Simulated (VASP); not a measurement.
Computed with LDA (Ceperley-Alder, Perdew-Zunger), VASP's LDA PAW potentials (set 64) (plane waves; VASP).

VASP input:

File POSCAR:
```
SnS2
1
    1.8250000000    -3.1609930000     0.0000000000
    1.8250000000     3.1609930000     0.0000000000
    0.0000000000     0.0000000000     5.9000000000
Sn S
1 2
Direct
  0.0000000000   0.0000000000   0.0000000000
  0.3333330000   0.6666670000   0.2500000000
  0.6666670000   0.3333330000   0.7500000000
```

**INCAR**
```
SYSTEM  =  SnS2
PREC  =  Accurate; ENCUT  =  300; LREAL  =  .FALSE.
LASPH  =  .TRUE.
EDIFF  =  1E-6; NELM  =  100; ALGO  =  Normal
LMAXMIX  =  4
ISMEAR  =  -1; SIGMA  =  0.02
ISIF  =  2
LWAVE  =  .FALSE.; LCHARG  =  .FALSE.
```

KPOINTS:
```
Automatic mesh
0
Gamma
7 7 4
0 0 0
```

POTCAR, in this order: Sn_d S (LDA.64 set). Program: vasp_std.

Output of the run:

OUTCAR:
```
 ion  position               nearest neighbor table
   1  0.000  0.000  0.000-   2 2.57   3 2.57   3 2.57   2 2.57   3 2.57   2 2.57
   2  0.333  0.667  0.250-   1 2.57   1 2.57   1 2.57
   3  0.667  0.333  0.750-   1 2.57   1 2.57   1 2.57
  LATTYP: Found a hexagonal cell.
 ALAT       =     3.6500002392
 C/A-ratio  =     1.6164382502
 Subroutine PRICEL returns:
 Original cell was already a primitive cell.
 Subroutine GETGRP returns: Found 12 space group operations
The static configuration has the point symmetry D_3d.
The dynamic configuration has the point symmetry D_3d.
 Subroutine INISYM returns: Found 12 space group operations
 Subroutine IBZKPT returns following result:
 Found     28 irreducible k-points:

 Following reciprocal coordinates:
            Coordinates               Weight
  0.000000  0.000000  0.000000      1.000000
  0.142857  0.000000  0.000000      6.000000
  0.285714  0.000000  0.000000      6.000000
  0.428571  0.000000  0.000000      6.000000
  0.142857  0.142857  0.000000      6.000000
  0.285714  0.142857  0.000000     12.000000
  0.428571  0.142857  0.000000      6.000000
  0.285714  0.285714  0.000000      6.000000
  0.000000  0.000000  0.250000      2.000000
  0.142857  0.000000  0.250000      6.000000
  0.000000  0.142857  0.250000      6.000000
  0.285714  0.000000  0.250000      6.000000
  0.000000  0.285714  0.250000      6.000000
  0.428571  0.000000  0.250000      6.000000
  0.000000  0.428571  0.250000      6.000000
  0.142857  0.142857  0.250000     12.000000
  0.285714  0.142857  0.250000     12.000000
 -0.142857  0.428571  0.250000     12.000000
  0.428571  0.142857  0.250000     12.000000
  0.285714  0.285714  0.250000     12.000000
  0.000000  0.000000  0.500000      1.000000
  0.142857  0.000000  0.500000      6.000000
  0.285714  0.000000  0.500000      6.000000
  0.428571  0.000000  0.500000      6.000000
  0.142857  0.142857  0.500000      6.000000
  0.285714  0.142857  0.500000     12.000000
  0.428571  0.142857  0.500000      6.000000
  0.285714  0.285714  0.500000      6.000000
   k-points           NKPTS =     28   k-points in BZ     NKDIM =     28   number of bands    NBANDS=     17
   number of dos      NEDOS =    301   number of ions     NIONS =      3
   total plane-waves  NPLWV =  20736
   dimension x,y,z NGX =    24 NGY =   24 NGZ =   36
   dimension x,y,z NGXF=    48 NGYF=   48 NGZF=   72
   ions per type =               1   2
   PREC   = accura    normal or accurate (medium, high low for compatibility)
   ISTART =      0    job   : 0-new  1-cont  2-samecut
   ICHARG =      2    charge: 1-file 2-atom 10-const
   ISPIN  =      1    spin polarized calculation?
   LNONCOLLINEAR =      F non collinear calculations
   LSORBIT =      F    spin-orbit coupling
   INIWAV =      1    electr: 0-lowe 1-rand  2-diag
   ENCUT  =  300.0 eV  22.05 Ry    4.70 a.u.   5.15  5.15  8.33*2*pi/ulx,y,z
   NELM   =    100;   NELMIN=  2; NELMDL= -5     # of ELM steps
   EDIFF  = 0.1E-05   stopping-criterion for ELM
   LREAL  =      F    real-space projection
   NLSPLINE    = F    spline interpolate recip. space projectors
   LMAXMIX     =    4 max onsite mixed and CHGCAR
   VOSKOWN=      0    Vosko Wilk Nusair interpolation
   EDIFFG = 0.1E-04   stopping-criterion for IOM
   NSW    =      0    number of steps for IOM
   NBLOCK =      1;   KBLOCK =      1    inner block; outer block
   IBRION =     -1    ionic relax: 0-MD 1-quasi-New 2-CG
   NFREE  =      0    steps in history (QN), initial steepest desc. (CG)
   ISIF   =      2    stress and relaxation
   ISYM   =      2    0-nonsym 1-usesym 2-fastsym
   TEIN   =    0.0    initial temperature
   TEBEG  =    0.0;   TEEND  =   0.0 temperature during run
...
```

### OSZICAR
```
       N       E                     dE             d eps       ncg     rms          rms(c)
DAV:   1     0.156699449851E+03    0.15670E+03   -0.96806E+03   977   0.127E+03
DAV:   2    -0.123850219252E+01   -0.15794E+03   -0.15530E+03  1127   0.317E+02
DAV:   3    -0.151844613544E+02   -0.13946E+02   -0.13582E+02  1168   0.991E+01
DAV:   4    -0.155644502447E+02   -0.37999E+00   -0.37959E+00  1297   0.180E+01
DAV:   5    -0.155741349558E+02   -0.96847E-02   -0.96839E-02  1439   0.251E+00    0.858E+00
DAV:   6    -0.151036671348E+02    0.47047E+00   -0.11107E+00  1421   0.117E+01    0.608E+00
DAV:   7    -0.150589382917E+02    0.44729E-01   -0.25852E-01  1261   0.338E+00    0.174E+00
DAV:   8    -0.150541817452E+02    0.47565E-02   -0.23656E-02  1236   0.159E+00    0.585E-01
DAV:   9    -0.150537730908E+02    0.40865E-03   -0.17495E-03  1182   0.326E-01    0.135E-01
DAV:  10    -0.150537634230E+02    0.96678E-05   -0.27726E-04  1331   0.128E-01    0.675E-02
DAV:  11    -0.150537641913E+02   -0.76832E-06   -0.29756E-05  1160   0.352E-02    0.135E-02
DAV:  12    -0.150537636316E+02    0.55965E-06   -0.20525E-06   966   0.107E-02
   1 F= -.15053764E+02 E0= -.15053764E+02  d E =-.909948E-12
```

**OUTCAR**
```
------------------------ aborting loop because EDIFF is reached ----------------------------------------
  FORCE on cell =-STRESS in cart. coord.  units (eV):
  Direction    XX          YY          ZZ          XY          YZ          ZX
  --------------------------------------------------------------------------------------
  Total       -0.7927535     -0.7927536     -0.8692266      0.0000000      0.0000000      0.0000000
  in kB      -18.6586547    -18.6586580    -20.4585657      0.0000000      0.0000000      0.0000000
  external PRESSURE =     -19.2586261 kB  Pullay stress =       0.0000000 kB
  volume of cell :       68.07
      direct lattice vectors                 reciprocal lattice vectors
     1.825000000 -3.160993000  0.000000000     0.273972603 -0.158178142  0.000000000
     1.825000000  3.160993000  0.000000000     0.273972603  0.158178142  0.000000000
     0.000000000  0.000000000  5.900000000     0.000000000  0.000000000  0.169491525
  FREE ENERGIE OF THE ION-ELECTRON SYSTEM (eV)
  ---------------------------------------------------
  free  energy   TOTEN  =       -15.0537636316 eV

  energy  without entropy=      -15.0537636316  energy(sigma->0) =      -15.05376363
```
(Selected blocks of OUTCAR.)

At this cut-off the stress carries a Pulay error, which pulls relaxed volumes low.

The structure is a typed SnS2 crystal (P-3m1). The cell was not relaxed at this level. The run is one of a series of settings (GGA removed, POTCAR Sn_d S (LDA.64 set) against the base run), some of them coarse on purpose.
